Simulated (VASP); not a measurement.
```
Li
1.0
    3.42910     0.00000     0.00000
    0.00000     3.42910     0.00000
    0.00000     0.00000    31.88378
Li
10
Cartesian
  1.71455   0.00000   8.19052
  0.00000   1.71455   9.97741
  1.71455   0.00000  11.64419
  0.00000   1.71455  13.37081
  1.71455   0.00000  15.09451
  0.00000   1.71455  16.78927
  1.71455   0.00000  18.51297
  0.00000   1.71455  20.23958
  1.71455   0.00000  21.90637
  0.00000   1.71455  23.69325
```

All values below come from PBE GGA, VASP's PBE PAW potentials (set 64) (plane waves; VASP). Numerical set-up: PREC = Normal, 450 eV cut-off, 8×8×1 Γ-centred mesh, first-order Methfessel-Paxton smearing of 0.10 eV, potentials Li_sv.

Estimate the energy per atom (σ→0), band gap (on the k-mesh) with the smallest direct gap where there is one.

| Item | Result |
|---|---|
| band gap (on the k-mesh) | none (metal, semimetal or under 0.01 eV) |
| energy per atom (σ→0) | -1.840 eV/atom |

Only differences to runs with the same potentials and settings are physical.

The cell is a thin slab with vacuum, built from Li (bcc): (100) face.
